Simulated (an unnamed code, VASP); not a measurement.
# One calculation of HfRu (a cell with a defect), two programs

```
CELL_PARAMETERS angstrom
6.61300 -0.07992 0.04665
-0.03996 3.22511 -0.04465
0.02332 -0.04465 3.15861
ATOMIC_POSITIONS crystal
Hf 0.26043 0.49464 0.50260
Hf 0.99586 0.98599 0.00721
Ru 0.75233 0.51992 0.49866
Ru 0.48295 0.98247 0.99594
```

The cell was built by a generator and needn't be a form met in nature.

Alike in both runs: task single point; functional PBE; k mesh 3 × 6 × 6; occupations fermi-dirac, width 0.1016 eV; collinear spin.

```csv
,VASP,unnamed code
version,VASP 6.6.1,unnamed code
potentials or method,"VASP PAW PBE potentials, release 64 (Hf_pv, Ru_pv)",PAW plane waves
plane-wave cutoff (eV),520,420
valence electrons in the cell,48,84
```

VASP gave:

| Quantity | Value |
| --- | --- |
| pressure (GPa) | 5.7 |
| largest component of the traceless stress (GPa) | 4.17 |
| rms of the force components (eV/Å) | 0.967 |
| net moment per atom (μB) | 0.00 |

Question: Estimate the unnamed code's values.

Answer: Pressure (GPa): 6.5; largest component of the traceless stress (GPa): 4.16; rms of the force components (eV/Å): 0.958; net moment per atom (μB): 0.00.

The two sets of potentials don't hold the same shells in valence. The unnamed code warned: «no_starting_moments».

The runs have no spin-orbit coupling, so splittings on Hf are missing.
